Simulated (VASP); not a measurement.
# HPtBr3 (Pm-3m) in VASP: density of states with PBE+ULG

Aim: the density of states of HPtBr3 with PBE+ULG.

Program: VASP 6.6.1. These are calculated values, not measurements. Logs are shortened: lines on timing, memory, paths and dates and some standing lists are left out, and cuts for length are marked.

**1. Starting point**

Symmetry: Pm-3m, No. 221, cubic system. Conventional cell: a = 4.684 Å, b = 4.684 Å, c = 4.684 Å, α = 90.00°, β = 90.00°, γ = 90.00°. Around H (site symmetry m-3m) lie 6 Br at 2.34 Å. Pt (site symmetry m-3m) has 12 Br at 3.31 Å as nearest neighbours. Br (site symmetry 4/mmm) is surrounded by 2 H at 2.34 Å.

The cell was built by a generator and needn't be a form met in nature.

**2. Density of states, PBE+ULG**

Contents of run.py:

```python
from ase import Atoms
from ase.calculators.vasp import Vasp
from ase.dft.dos import DOS

atoms = Atoms(
    ['H', 'Pt', 'Br', 'Br', 'Br'],
    cell=[[4.68424952, 0.0, 0.0], [0.0, 4.68424952, 0.0], [0.0, 0.0, 4.68424952]],
    scaled_positions=[[0.5, 0.5, 0.5], [0.0, 0.0, 0.0], [0.5, 0.5, 0.0], [0.0, 0.5, 0.5], [0.5, 0.0, 0.5]],
    pbc=True,
)
calc = Vasp(
    directory='calc',
    xc='pbe',
    pp='PBE',
    setups={'base': 'minimal', 'H': '_h'},
    prec='Accurate',
    encut=900,
    ediff=1e-07,
    ismear=-1,
    sigma=0.1,
    lreal=False,
    lasph=True,
    nelm=60,
    algo='Normal',
    isif=2,
    lwave=False,
    lcharg=False,
    lmaxmix=4,
    ivdw=3,
    lorbit=11,
    kpts=[6, 6, 6],
    gamma=True,
    nbands=24,
)
atoms.calc = calc

print('energy (eV):', atoms.get_potential_energy())
print('free energy (eV):', atoms.get_potential_energy(force_consistent=True))
print('forces (eV/A):')
print(atoms.get_forces())
print('stress (eV/A^3, Voigt):', atoms.get_stress())
print('Fermi level (eV):', calc.get_fermi_level())
dos = DOS(calc, width=0.2, window=(-10, 10), npts=201)
print('E - E_F (eV), DOS (1/eV)')
for e, g in zip(dos.get_energies(), dos.get_dos()):
    print(f'{e:8.3f} {g:10.4f}')
```

Potentials or basis: VASP PAW PBE potentials, release 64 (H_h, Pt, Br).

On the command line:

```bash
> python run.py
```

Standard output:

```text
energy (eV): -9.5168806
free energy (eV): -9.6535938
forces (eV/A):
[[0. 0. 0.]
 [0. 0. 0.]
 [0. 0. 0.]
 [0. 0. 0.]
 [0. 0. 0.]]
stress (eV/A^3, Voigt): [ 0.01797975  0.01797975  0.01797975  0.          0.         -0.        ]
Fermi level (eV): 2.87366533
E - E_F (eV), DOS (1/eV)
 -10.000     0.0000
  -9.900     0.0000
  -9.800     0.0000
  -9.700     0.0000
  -9.600     0.0000
  -9.500     0.0000
  -9.400     0.0000
  -9.300     0.0000
  -9.200     0.0000
  -9.100     0.0000
  -9.000     0.0000
  -8.900     0.0000
  -8.800     0.0000
  -8.700     0.0000
  -8.600     0.0000
  -8.500     0.0000
  -8.400     0.0000
  -8.300     0.0000
  -8.200     0.0000
  -8.100     0.0000
  -8.000     0.0000
  -7.900     0.0000
  -7.800     0.0000
  -7.700     0.0000
  -7.600     0.0000
  -7.500     0.0000
  -7.400     0.0003
  -7.300     0.0021
  -7.200     0.0083
  -7.100     0.0220
  -7.000     0.0461
  -6.900     0.0904
  -6.800     0.1613
  -6.700     0.2432
  -6.600     0.3294
  -6.500     0.4062
  -6.400     0.4267
  -6.300     0.3904
  -6.200     0.3539
  -6.100     0.3947
  -6.000     0.5943
  -5.900     0.9267
  -5.800     1.1676
  -5.700     1.1058
  -5.600     0.8842
  -5.500     0.9171
  -5.400     1.3176
  -5.300     1.6071
  -5.200     1.4036
  -5.100     1.0663
  -5.000     1.0995
  -4.900     1.4589
  -4.800     1.7705
  -4.700     1.8412
  -4.600     1.8152
  -4.500     1.9738
  -4.400     2.3595
  -4.300     2.6678
  -4.200     2.7761
  -4.100     2.8877
  -4.000     3.1131
  -3.900     3.4487
  -3.800     3.8559
  -3.700     4.4099
  -3.600     5.1220
  -3.500     5.4849
  -3.400     5.1456
  -3.300     4.4600
  -3.200     3.7619
  -3.100     3.1225
  -3.000     2.8004
  -2.900     3.1621
  -2.800     4.0335
  -2.700     4.5612
  -2.600     4.3415
  -2.500     3.8390
  -2.400     3.3633
  -2.300     2.9411
  -2.200     2.7866
  -2.100     2.9888
  -2.000     3.3789
  -1.900     3.7143
  -1.800     3.7014
  -1.700     3.3729
  -1.600     3.3436
  -1.500     4.0824
  -1.400     5.4509
  -1.300     7.2451
  -1.200     9.2954
  -1.100    10.9582
  -1.000    11.2705
  -0.900    10.2241
  -0.800     8.9248
  -0.700     8.2134
  -0.600     8.2640
  -0.500     8.6617
  -0.400     8.6047
  -0.300     8.2102
  -0.200     8.4311
  -0.100     9.1631
   0.000     9.2800
   0.100     8.0409
   0.200     5.6327
   0.300     3.0624
   0.400     1.3880
   0.500     0.7506
   0.600     0.5862
   0.700     0.5578
   0.800     0.7145
   0.900     0.9582
   1.000     1.0707
   1.100     1.0856
   1.200     1.0514
   1.300     0.9533
   1.400     1.0238
   1.500     1.4072
   1.600     1.7263
   1.700     1.6056
   1.800     1.2667
   1.900     1.1651
   2.000     1.3773
   2.100     1.6619
   2.200     1.9762
   2.300     2.4523
   2.400     2.8683
   2.500     2.8303
   2.600     2.3324
   2.700     1.6056
   2.800     0.9169
   2.900     0.5575
   3.000     0.5406
   3.100     0.5539
   3.200     0.4195
   3.300     0.2679
   3.400     0.1992
   3.500     0.1518
   3.600     0.0921
   3.700     0.0501
   3.800     0.0293
   3.900     0.0150
   4.000     0.0052
   4.100     0.0011
   4.200     0.0002
   4.300     0.0001
   4.400     0.0009
   4.500     0.0059
   4.600     0.0229
   4.700     0.0541
   4.800     0.0775
   4.900     0.0677
   5.000     0.0406
   5.100     0.0456
   5.200     0.1484
   5.300     0.4186
   5.400     0.8452
   5.500     1.2905
   5.600     1.6364
   5.700     1.8719
   5.800     1.8975
   5.900     1.5694
   6.000     1.1309
   6.100     1.1016
   6.200     1.5660
   6.300     1.9469
   6.400     1.7626
   6.500     1.3082
   6.600     1.1020
   6.700     1.2459
   6.800     1.6048
   6.900     2.1231
   7.000     2.7288
   7.100     3.1428
   7.200     3.2242
   7.300     3.1628
   7.400     3.1191
   7.500     3.0813
   7.600     3.0133
   7.700     2.8553
   7.800     2.4387
   7.900     1.7729
   8.000     1.2816
   8.100     1.2204
   8.200     1.3282
   8.300     1.3568
   8.400     1.3357
   8.500     1.2744
   8.600     1.1530
   8.700     1.0868
   8.800     1.2782
   8.900     1.9056
   9.000     2.8828
   9.100     3.8515
   9.200     4.4691
   9.300     4.4753
   9.400     3.8644
   9.500     3.0075
   9.600     2.2190
   9.700     1.5800
   9.800     1.1994
   9.900     1.1171
  10.000     1.1498
```

Run time: 1.9 min. Hardware: 1 thread of Intel Xeon Platinum 8488C (Sapphire Rapids), shared host; peak memory 0.39 GiB.

What came out:

| Property | Result |
| --- | --- |
| Free energy | -9.6536 eV |
| Pressure | -2.9 GPa |
| Band gap on the k mesh | none (metal or under the smearing width) |
| Valence electrons inside the program's atomic spheres | H 0.18; Pt 8.56; Br 4.74 |
| Dispersion energy per atom | -0.101 eV |

States per cell in windows of 1 eV (zero at the Fermi level; states under -8 eV left out):
```
from (eV)  total  Pt2_d  Br3_p  Br4_p  Br5_p  Pt2_p  Pt2_s
     -8.0   0.00   0.00   0.00   0.00   0.00   0.00   0.00
     -7.0   0.31   0.00   0.03   0.03   0.03   0.00   0.00
     -6.0   1.06   0.01   0.12   0.12   0.12   0.00   0.01
     -5.0   2.21   0.05   0.30   0.30   0.30   0.01   0.12
     -4.0   4.03   0.28   0.61   0.61   0.61   0.04   0.05
     -3.0   3.67   0.67   0.52   0.52   0.52   0.02   0.02
     -2.0   5.34   2.64   0.49   0.49   0.49   0.01   0.02
     -1.0   8.55   4.16   0.89   0.89   0.89   0.02   0.07
      0.0   3.50   1.25   0.45   0.45   0.45   0.01   0.14
      1.0   1.18   0.05   0.09   0.09   0.09   0.01   0.33
      2.0   1.89   0.02   0.18   0.18   0.18   0.01   0.37
      3.0   0.23   0.00   0.02   0.02   0.02   0.00   0.00
      4.0   0.03   0.00   0.00   0.00   0.00   0.00   0.00
      5.0   0.93   0.01   0.02   0.02   0.02   0.21   0.01
      6.0   1.64   0.02   0.05   0.05   0.05   0.40   0.02
      7.0   2.70   0.05   0.11   0.11   0.11   0.66   0.01
```

Caveat: atom-pairwise D2, TS and ULG terms overbind metals; pairwise dispersion overbinds metals, which lowers pressure and volume.
